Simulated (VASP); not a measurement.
A convergence study with VASP on Mg2Si (antifluorite): a few settings are varied, all else stays as given below, so the limit is that of these other settings. The cell's lengths are 1 % over those of the tabulated start and one atom is moved, so it is off equilibrium.

```xyz
3
Lattice="0.0000 3.2067 3.2067 3.2067 0.0000 3.2067 3.2067 3.2067 0.0000" Properties=species:S:1:pos:R:3 pbc="T T T"
Mg     1.6034     1.6034     1.6034
Mg     4.8101     4.8101     4.8101
Si     0.0606     0.0000     0.0000
```

Level of theory: LDA (Ceperley-Alder, Perdew-Zunger), VASP's LDA PAW potentials (set 64) (plane waves; VASP 6.6.1). The last row used: LREAL = Auto, 600 eV cut-off, 5×5×5 Γ-centred mesh, Gaussian smearing of 0.050 eV, potentials Mg Si.

Gaps are read on the run's mesh, which can miss a band edge.

```json
[
 {"setting": "ENCUT = 300, LREAL = .FALSE., PREC = Normal", "E (eV/atom)": "-3.3324", "pressure (GPa)": "-4.00", "gap on the mesh (eV)": "0.375", "plane waves": "794"},
 {"setting": "ENCUT = 400, LREAL = .FALSE., PREC = Normal", "E (eV/atom)": "-3.3330", "pressure (GPa)": "-3.97", "gap on the mesh (eV)": "0.374", "plane waves": "1243"},
 {"setting": "ENCUT = 500, LREAL = .FALSE., PREC = Normal", "E (eV/atom)": "-3.3330", "pressure (GPa)": "-3.98", "gap on the mesh (eV)": "0.373", "plane waves": "1692"},
 {"setting": "ENCUT = 600, LREAL = .FALSE., PREC = Normal", "E (eV/atom)": "-3.3331", "pressure (GPa)": "-3.97", "gap on the mesh (eV)": "0.373", "plane waves": "2229"},
 {"setting": "ENCUT = 300, LREAL = .FALSE., PREC = Accurate", "E (eV/atom)": "-3.3324", "pressure (GPa)": "-4.00", "gap on the mesh (eV)": "0.375", "plane waves": "794"},
 {"setting": "ENCUT = 400, LREAL = .FALSE., PREC = Accurate", "E (eV/atom)": "-3.3330", "pressure (GPa)": "-3.97", "gap on the mesh (eV)": "0.374", "plane waves": "1243"},
 {"setting": "ENCUT = 500, LREAL = .FALSE., PREC = Accurate", "E (eV/atom)": "-3.3330", "pressure (GPa)": "-3.98", "gap on the mesh (eV)": "0.373", "plane waves": "1692"},
 {"setting": "ENCUT = 600, LREAL = .FALSE., PREC = Accurate", "E (eV/atom)": "-3.3331", "pressure (GPa)": "-3.97", "gap on the mesh (eV)": "0.373", "plane waves": "2229"},
 {"setting": "ENCUT = 300, LREAL = Auto, PREC = Normal", "E (eV/atom)": "-3.3331", "pressure (GPa)": "-4.01", "gap on the mesh (eV)": "0.375", "plane waves": "794"},
 {"setting": "ENCUT = 400, LREAL = Auto, PREC = Normal", "E (eV/atom)": "-3.3331", "pressure (GPa)": "-3.96", "gap on the mesh (eV)": "0.373", "plane waves": "1243"},
 {"setting": "ENCUT = 500, LREAL = Auto, PREC = Normal", "E (eV/atom)": "-3.3331", "pressure (GPa)": "-3.97", "gap on the mesh (eV)": "0.373", "plane waves": "1692"},
 {"setting": "ENCUT = 600, LREAL = Auto, PREC = Normal", "E (eV/atom)": "-3.3329", "pressure (GPa)": "-3.97", "gap on the mesh (eV)": "0.373", "plane waves": "2229"},
 {"setting": "ENCUT = 300, LREAL = Auto, PREC = Accurate", "E (eV/atom)": "-3.3325", "pressure (GPa)": "-4.01", "gap on the mesh (eV)": "0.374", "plane waves": "794"},
 {"setting": "ENCUT = 400, LREAL = Auto, PREC = Accurate", "E (eV/atom)": "-3.3333", "pressure (GPa)": "-3.97", "gap on the mesh (eV)": "0.374", "plane waves": "1243"},
 {"setting": "ENCUT = 500, LREAL = Auto, PREC = Accurate", "E (eV/atom)": "-3.3333", "pressure (GPa)": "-3.98", "gap on the mesh (eV)": "0.373", "plane waves": "1692"},
 {"setting": "ENCUT = 600, LREAL = Auto, PREC = Accurate", "E (eV/atom)": "-3.3332", "pressure (GPa)": "-3.98", "gap on the mesh (eV)": "0.373", "plane waves": "2229"}
]
```

Left out are rungs that failed or repeat a setting and relaxations that didn't move; long series are thinned to 24 rows.

The compound is Mg2Si in the antifluorite structure. The cell was not relaxed at this level, it is distorted from the ideal structure.
